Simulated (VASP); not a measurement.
Data:

```
CELL_PARAMETERS angstrom
      0.00000     2.48888     2.48888
      2.48888     0.00000     2.48888
      2.48888     2.48888     0.00000
ATOMIC_POSITIONS crystal
  Eu 0.00000 0.00000 0.00000
  O  0.50000 0.50000 0.50000
```

These are PBE GGA, VASP's PBE PAW potentials (set 64) (plane waves; VASP) values and carry that method's errors. Settings: 600 eV cut-off, 8×8×8 Γ-centred mesh, Gaussian smearing of 0.050 eV, potentials Eu_2 O.

The 4f electrons are frozen in the core of the lanthanide potential, so 4f levels, which can set the real gap, and their magnetism are missing.

Stress in GPa, positive for a compressed cell; the cube axes lie along x, y and z, and the ions stay on their sites.

```tsv
strain	σxx	σyy	σzz
none	-0.10	-0.10	-0.10
εxx = +1.0 %, εyy = +1.0 %, εzz = +1.0 %	-3.21	-3.21	-3.21
εxx = +1.0 %	-2.31	-0.55	-0.55
```

Q: Fit C11 and C12 to these rows, and predict the stress for εzz = -4.0 %.

A: Least squares on Δσ_i = −C11 ε_i − C12 (ε_j + ε_k) over all components shown gives C11 = 221 GPa and C12 = 45 GPa, and so σxx, σyy, σzz = 1.70, 1.70, 8.74 GPa. The run gave 2.02, 2.02, 12.28 GPa; the difference holds the non-linear terms and numerical noise.

Left out are shears, moved atoms, failed runs and, from the fit, strains over 2.5 %.

The compound is EuO in the rock salt structure.
